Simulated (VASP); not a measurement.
Calculation: LDA (Ceperley-Alder, Perdew-Zunger), VASP's LDA PAW potentials (set 64) (plane waves; VASP 6.6.1).

The input files of a VASP run:

### INCAR
```
ENCUT=520   ! plane-wave cut-off (eV)
EDIFF=1E-8   ! SCF stop (eV)
PREC=Accurate
NSW=30
LMAXMIX=6   ! l cut-off of mixed one-centre charges
NELM=100
ALGO=Normal
SIGMA=0.1
EDIFFG=-0.001
LWAVE=.FALSE.
LCHARG=.FALSE.
SYSTEM=IrO2
IBRION=1   ! quasi-Newton
ISMEAR=1
LASPH=.TRUE.
ISIF=2
LREAL=.FALSE.
```

### KPOINTS
```
Automatic mesh
0
G
 6 6 9
```

### POSCAR
```
IrO2
1.0
  4.4524610188   0.0000000000   0.0000000000
  0.0000000000   4.4524610188   0.0000000000
  0.0000000000   0.0000000000   3.1477611522
Ir O
2 4
Direct
  0.0000000000   0.0000000000   0.0000000000
  0.5000000000   0.5000000000   0.5000000000
  0.3089411370   0.3089411370   0.0000000000
  0.8089411370   0.1910588630   0.5000000000
  0.1910588630   0.8089411370   0.5000000000
  0.6910588630   0.6910588630   0.0000000000
```

POTCAR, in this order: Ir O (LDA.64 set). Program: vasp_std.

Output of the run:

**OSZICAR**
```
       N       E                     dE             d eps       ncg     rms          rms(c)
DAV:   1     0.491998408178E+03    0.49200E+03   -0.21524E+04  2500   0.168E+03
DAV:   2     0.732282033564E+01   -0.48468E+03   -0.47552E+03  2537   0.491E+02
DAV:   3    -0.540931481428E+02   -0.61416E+02   -0.60044E+02  3750   0.169E+02
DAV:   4    -0.564991093486E+02   -0.24060E+01   -0.23800E+01  3056   0.328E+01
DAV:   5    -0.565709115547E+02   -0.71802E-01   -0.71592E-01  3399   0.582E+00    0.541E+01
DAV:   6    -0.496587867227E+02    0.69121E+01   -0.48151E+01  3758   0.634E+01    0.235E+01
DAV:   7    -0.489890387064E+02    0.66975E+00   -0.59555E+00  3762   0.295E+01    0.157E+01
DAV:   8    -0.488209483640E+02    0.16809E+00   -0.55065E-01  4042   0.865E+00    0.784E-01
DAV:   9    -0.488176295658E+02    0.33188E-02   -0.31392E-02  2979   0.128E+00    0.400E-01
DAV:  10    -0.488162255722E+02    0.14040E-02   -0.58396E-03  3541   0.927E-01    0.129E-01
DAV:  11    -0.488161364236E+02    0.89149E-04   -0.90784E-04  3693   0.256E-01    0.396E-02
DAV:  12    -0.488161205284E+02    0.15895E-04   -0.77712E-05  3949   0.107E-01    0.962E-03
DAV:  13    -0.488161206881E+02   -0.15966E-06   -0.55640E-06  2945   0.186E-02    0.299E-03
DAV:  14    -0.488161206720E+02    0.16062E-07   -0.18230E-07  4102   0.481E-03    0.436E-04
DAV:  15    -0.488161206701E+02    0.19377E-08   -0.63586E-09  1943   0.748E-04
   1 F= -.48816121E+02 E0= -.48816393E+02  d E =-.488161E+02
       N       E                     dE             d eps       ncg     rms          rms(c)
DAV:   1    -0.488161077554E+02    0.12917E-04   -0.67917E-03  2552   0.632E-01    0.266E-02
DAV:   2    -0.488161251726E+02   -0.17417E-04   -0.18197E-04  3309   0.118E-01    0.230E-02
DAV:   3    -0.488161247585E+02    0.41410E-06   -0.21472E-06  3180   0.115E-02    0.172E-02
DAV:   4    -0.488161242549E+02    0.50355E-06   -0.19440E-06  3298   0.135E-02    0.175E-03
DAV:   5    -0.488161242696E+02   -0.14667E-07   -0.56634E-07  2836   0.561E-03    0.952E-04
DAV:   6    -0.488161242611E+02    0.85470E-08   -0.17057E-08  2196   0.127E-03
   2 F= -.48816124E+02 E0= -.48816394E+02  d E =-.359100E-05
       N       E                     dE             d eps       ncg     rms          rms(c)
DAV:   1    -0.488161252571E+02   -0.98748E-06   -0.11996E-03  2546   0.265E-01    0.111E-02
DAV:   2    -0.488161283221E+02   -0.30650E-05   -0.32027E-05  3318   0.497E-02    0.966E-03
DAV:   3    -0.488161282492E+02    0.72847E-07   -0.37811E-07  3145   0.482E-03    0.725E-03
DAV:   4    -0.488161281592E+02    0.90032E-07   -0.34627E-07  3292   0.569E-03    0.741E-04
DAV:   5    -0.488161281622E+02   -0.30054E-08   -0.10081E-07  2581   0.237E-03    0.402E-04
DAV:   6    -0.488161281610E+02    0.12010E-08   -0.30475E-09  1474   0.551E-04
   3 F= -.48816128E+02 E0= -.48816399E+02  d E =-.389993E-05
```

OUTCAR:
```
------------------------ aborting loop because EDIFF is reached ----------------------------------------
  FORCE on cell =-STRESS in cart. coord.  units (eV):
  Direction    XX          YY          ZZ          XY          YZ          ZX
  --------------------------------------------------------------------------------------
  Total       -0.0590117     -0.0590117     -0.0228661      0.0000000      0.0000000      0.0000000
  in kB       -1.5151196     -1.5151196     -0.5870849      0.0000000      0.0000000      0.0000000
  external PRESSURE =      -1.2057747 kB  Pullay stress =       0.0000000 kB
  volume of cell :       62.40
      direct lattice vectors                 reciprocal lattice vectors
     4.452461019  0.000000000  0.000000000     0.224594892  0.000000000  0.000000000
     0.000000000  4.452461019  0.000000000     0.000000000  0.224594892  0.000000000
     0.000000000  0.000000000  3.147761152     0.000000000  0.000000000  0.317686111
  FREE ENERGIE OF THE ION-ELECTRON SYSTEM (eV)
  ---------------------------------------------------
  free  energy   TOTEN  =       -48.8161281610 eV

  energy  without entropy=      -48.8169396761  energy(sigma->0) =      -48.81639867

 reached required accuracy - stopping structural energy minimisation
```
(Selected blocks of OUTCAR.)

**CONTCAR**
```
IrO2
   1.00000000000000
     4.4524610188000002    0.0000000000000000    0.0000000000000000
     0.0000000000000000    4.4524610188000002    0.0000000000000000
     0.0000000000000000    0.0000000000000000    3.1477611522000002
  Ir              O
     2     4
Direct
    -0.0000000000000000    0.0000000000000000   -0.0000000000000000
     0.5000000000000000    0.5000000000000000    0.5000000000000000
     0.3088897542489767    0.3088897542489767   -0.0000000000000000
     0.8088897542489768    0.1911102457510233    0.5000000000000000
     0.1911102457510233    0.8088897542489768    0.5000000000000000
     0.6911102457510232    0.6911102457510232    0.0000000000000000
```

The compound is IrO2 in the rutile structure. This run relaxes the ions in a fixed cell. Symmetry was kept, so distortions that lower it aren't found. The start is the result of an earlier pass.
